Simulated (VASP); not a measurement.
Input:

```
CELL_PARAMETERS angstrom
      0.00000     3.34931     3.34931
      3.34931     0.00000     3.34931
      3.34931     3.34931     0.00000
ATOMIC_POSITIONS crystal
  Sn 0.00000 0.00000 0.00000
  Sn 0.25000 0.25000 0.25000
```

These are PBE GGA with D3 dispersion (Becke-Johnson damping), VASP's PBE PAW potentials (set 64) (plane waves; VASP) values and carry that method's errors. Numerical set-up: 520 eV cut-off, 10×10×10 Γ-centred mesh, first-order Methfessel-Paxton smearing of 0.10 eV, potentials Sn_d.

Give the stress tensor in GPa (positive for a compressed cell).

```
-1.92   0.00   0.00
 0.00  -1.92   0.00
 0.00   0.00  -1.92
```
The pressure is its mean diagonal, -1.92 GPa.

The compound is Sn in the diamond structure, grey tin, stable below 13 °C. This cell is one point of a volume scan, at 1.06 of the reference volume.
